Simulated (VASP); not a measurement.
Computed with LDA (Ceperley-Alder, Perdew-Zunger), VASP's LDA PAW potentials (set 64) (plane waves; VASP 6.6.1).

Input for VASP

### KPOINTS
```
Automatic mesh
0
Gamma
9 9 9
0 0 0
```

POSCAR:
```
ZnS
1
    0.0000000000     2.4152860835     2.4152860835
    2.4152860835     0.0000000000     2.4152860835
    2.4152860835     2.4152860835    -0.0000000000
Zn S
1 1
Direct
  1.0000000000   1.0000000000   0.0000000000
  0.2500000000   0.2500000000   0.2500000000
```

INCAR:
```
# general
SYSTEM   =  ZnS
PREC     =  Accurate
ENCUT    =  500
LREAL    =  .FALSE.
LASPH    =  .TRUE.

# electronic loop
EDIFF    =  1E-6
NELM     =  100
ALGO     =  Normal
LMAXMIX  =  4

# smearing
ISMEAR   =  0
SIGMA    =  0.05

# ions
IBRION   =  2
NSW      =  40
ISIF     =  3
EDIFFG   =  -0.02
PSTRESS  =  450

# output
LWAVE    =  .FALSE.
LCHARG   =  .FALSE.
```

POTCAR, in this order: Zn S (LDA.64 set). Program: vasp_std.

What VASP printed:

### OSZICAR
```
       N       E                     dE             d eps       ncg     rms          rms(c)
DAV:   1     0.924267792028E+02    0.92427E+02   -0.93480E+03   910   0.185E+03
DAV:   2    -0.208093103687E+01   -0.94508E+02   -0.89823E+02   980   0.306E+02
DAV:   3    -0.777151075502E+01   -0.56906E+01   -0.56697E+01  1155   0.773E+01
DAV:   4    -0.783653256994E+01   -0.65022E-01   -0.64999E-01  1000   0.830E+00
DAV:   5    -0.783741823120E+01   -0.88566E-03   -0.88562E-03  1140   0.101E+00    0.139E+01
DAV:   6    -0.728232632827E+01    0.55509E+00   -0.12854E+00  1126   0.500E+01    0.991E+00
DAV:   7    -0.723065947740E+01    0.51667E-01   -0.69277E-01  1010   0.104E+01    0.432E+00
DAV:   8    -0.722099987957E+01    0.96596E-02   -0.14910E-02  1226   0.307E+00    0.117E+00
DAV:   9    -0.721903592202E+01    0.19640E-02   -0.43599E-03   955   0.655E-01    0.119E-01
DAV:  10    -0.721903078692E+01    0.51351E-05   -0.25361E-04  1090   0.200E-01    0.127E-01
DAV:  11    -0.721904752978E+01   -0.16743E-04   -0.17522E-05  1360   0.126E-01    0.653E-02
DAV:  12    -0.721902836851E+01    0.19161E-04   -0.55172E-05  1268   0.150E-01    0.424E-02
DAV:  13    -0.721902887892E+01   -0.51040E-06   -0.56188E-06   930   0.212E-02
   1 F= 0.69572955E+00 E0= 0.69572955E+00  d E =0.695730E+00
```

OUTCAR:
```
------------------------ aborting loop because EDIFF is reached ----------------------------------------
  FORCE on cell =-STRESS in cart. coord.  units (eV):
  Direction    XX          YY          ZZ          XY          YZ          ZX
  --------------------------------------------------------------------------------------
  Total        7.8921917      7.8921917      7.8921917     -0.0000000      0.0000000     -0.0000000
  in kB      448.7169519    448.7169519    448.7169519     -0.0000000      0.0000000     -0.0000000
  external PRESSURE =      -1.2830481 kB  Pullay stress =     450.0000000 kB
  volume of cell :       28.18
      direct lattice vectors                 reciprocal lattice vectors
     0.000000000  2.415286083  2.415286083    -0.207014814  0.207014814  0.207014814
     2.415286083  0.000000000  2.415286083     0.207014814 -0.207014814  0.207014814
     2.415286083  2.415286083  0.000000000     0.207014814  0.207014814 -0.207014814
  FREE ENERGIE OF THE ION-ELECTRON SYSTEM (eV)
  ---------------------------------------------------
  free  energy   TOTEN  =        -7.2190288789 eV

  energy  without entropy=       -7.2190288789  energy(sigma->0) =       -7.21902888
  enthalpy is  TOTEN    =         0.6957295519 eV   P V=        7.9147584308

 reached required accuracy - stopping structural energy minimisation
```
(Selected blocks of OUTCAR.)

The compound is ZnS in the zinc blende structure, which is hypothetical at this pressure: real ZnS has by then gone over to the rocksalt structure, which a relaxation from the zinc blende cell doesn't find. It was relaxed first under an external pressure of 45 GPa.
